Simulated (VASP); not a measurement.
Set up this calculation in VASP 6.6.1, as the native input.

- Task: single point
- Functional: PBE
- Potentials or basis: VASP PAW PBE potentials, release 64 (Y_sv, Rh_pv)
- Cutoff: 520 eV
- k mesh: 6 × 6 × 6
- Occupations: fermi-dirac, width 0.1 eV
- Spin: no spin polarisation
- Dipole correction: no
- Further INCAR settings: ALGO = Normal; EDIFF = 1e-06; NBANDS = 20

The structure of YRh lies in POSCAR:

```
YRh
1.0
    0.0000000000      2.7297280000      2.7297280000
    2.7297280000      0.0000000000      2.7297280000
    2.7297280000      2.7297280000      0.0000000000
Y Rh
1 1
Direct
    0.5000000000      0.5000000000      0.5000000000
    0.0000000000      0.0000000000      0.0000000000
```

The cell was built by a generator and needn't be a form met in nature.

The input as run:

INCAR

```
SYSTEM = YRh
PREC     = Accurate       ! precision mode
ENCUT    = 520            ! plane-wave cutoff, eV
EDIFF    = 1E-6           ! SCF threshold, eV
ISMEAR   = -1             ! smearing method
SIGMA    = 0.1            ! smearing width, eV
LREAL    = .FALSE.        ! projectors in reciprocal space
LASPH    = .TRUE.         ! aspherical terms in the spheres
NELM     = 60             ! most SCF steps
ALGO     = Normal         ! electronic algorithm
ISIF     = 2              ! what is computed and relaxed
LWAVE    = .FALSE.        ! write WAVECAR
LCHARG   = .TRUE.         ! write CHGCAR
GGA      = PE             ! functional
LELF     = .TRUE.         ! ELF
LVHAR    = .TRUE.       
NBANDS   = 20             ! bands
```

KPOINTS

```
Automatic mesh
0
G
  6 6 6
  0 0 0
```

Potentials or basis: VASP PAW PBE potentials, release 64 (Y_sv, Rh_pv).

Command:

```console
$ cat potpaw_PBE.64/Y_sv/POTCAR potpaw_PBE.64/Rh_pv/POTCAR > POTCAR
$ mpirun -np 1 vasp_std > vasp.out
```

It gave:

```yaml
Pressure: 10.1 GPa
Band_gap_on_the_k_mesh: 0.64 eV, indirect (least direct gap 0.80 eV)
```

It took 9.9 s on 1 thread of Intel(R) Xeon(R) 6975P-C (Granite Rapids), on a shared host, peak memory 0.18 GiB.
